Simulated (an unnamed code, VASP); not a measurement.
**CoCl2 in VASP and in the unnamed code**

File INCAR:

```
SYSTEM = CoCl2
ALGO = Fast ; EDIFF = 1E-6
ENCUT = 520 ; ISIF = 2
ISMEAR = 0 ; ISPIN = 2
LASPH = .TRUE. ; LCHARG = .TRUE.
LDAU = .TRUE. ; LDAUJ = 0 0
LDAUL = 2 -1 ; LDAUPRINT = 1
LDAUTYPE = 2 ; LDAUU = 7 0
LELF = .TRUE. ; LMAXMIX = 4
LORBIT = 11 ; LREAL = .FALSE.
LVHAR = .TRUE. ; LWAVE = .FALSE.
MAGMOM = -0.23 0 0 ; NBANDS = 22
NELM = 150 ; PREC = Accurate
SIGMA = 0.05
```

The input KPOINTS:

```
k-points
0
G
  5 5 5
  0 0 0
```

The input POSCAR:

```
CoCl2
1.0
    0.0000000000      3.0618623500      3.0618623500
    3.0618623500      0.0000000000      3.0618623500
    3.0618623500      3.0618623500      0.0000000000
Co Cl
1 2
Direct
    0.0000000000      0.0000000000      0.0000000000
    0.2500000000      0.2500000000      0.2500000000
    0.7500000000      0.7500000000      0.7500000000
```

input.yaml

```yaml
crystal:
  lattice:
    - [0.0, 3.06186235, 3.06186235]
    - [3.06186235, 0.0, 3.06186235]
    - [3.06186235, 3.06186235, 0.0]
  atoms:
    - { symbol: Co, position: [0.0, 0.0, 0.0], spin: -0.23 }
    - { symbol: Cl, position: [0.25, 0.25, 0.25] }
    - { symbol: Cl, position: [0.75, 0.75, 0.75] }
hamiltonian:
  xc: lda
  pseudopotentials: { kind: paw }
  hubbard: { sites: [{ species: Co, l: d, u_eff: 7.0 }] }
magnetization:
  spin_polarized: true
kpoints:
  mp_grid: { grid: [5, 5, 5] }
scf:
  occupations: { method: gaussian, width: 0.05 }
output:
  forces: true
  stress: true
  eigenvalues: true
```

The cell comes from a database or a generator and needn't be the stable form of this composition.

Alike in both runs: task single point; functional LDA; k mesh 5 × 5 × 5; occupations gaussian, width 0.05 eV; collinear spin, random start; Hubbard terms Co d U = 7 eV.

```csv
,VASP,unnamed code
version,VASP 6.6.1,unnamed code
potentials or method,"VASP PAW LDA potentials, release 64 (Co, Cl)",unnamed-code PAW
plane-wave cutoff (eV),520,420
valence electrons in the cell,23,31
```

|  | VASP | unnamed code | unnamed code less VASP |
| --- | --- | --- | --- |
| gap on the k mesh at the Fermi level (eV) | 2.53 | 2.45 | -0.083 |
| least direct gap on the mesh (eV) | 2.53 | 2.45 | -0.078 |
| pressure (GPa) | -3.9 | -2.8 | +1.02 |
| net moment per atom (μB) | 1.00 | 1.00 | 0.000 |
| size of the moment on the site where the two differ most (μB) | 2.77 | 2.74 | -0.035 |

Site moments also hang on the region over which each program counts them. The programs project onto different local orbitals, so the same U acts differently. The two sets of potentials don't hold the same shells in valence.

Caveats: a cell with one magnetic atom can't hold antiferromagnetic order, which such compounds often take; an odd mesh through Γ misses points on the zone boundary, where band edges often lie (VASP); the magnetic or orbital state may not be the lowest (unnamed code); odd divisions of the mesh miss points on the zone boundary, where band edges often lie, so the gap on the mesh can be too wide (unnamed code); the PAW data sets come from PBE, with cores solved anew for the run's functional, which leaves a small shift of forces and pressure (unnamed code). The state reached can hang on the start; a lower one may exist.

Cost of the runs:

|  | VASP | unnamed code |
| --- | --- | --- |
| wall time | not given | 8.3 s |
| run on | 1 core | 2 threads |
| processor | AMD EPYC 7571 | Intel Xeon Platinum 8259CL (Skylake/Cascade Lake) |
| launch command | `mpirun -np 1 vasp_std > vasp.out` | `dft run input.yaml --threads 2 --pin off --max-ram 5632MiB --backend cpu --events-out ev --progress --plain --runs-dir out` |

Each run was timed once on a shared host, so it is rough. A run may also have computed things that aren't shown. The unnamed code was a development build.
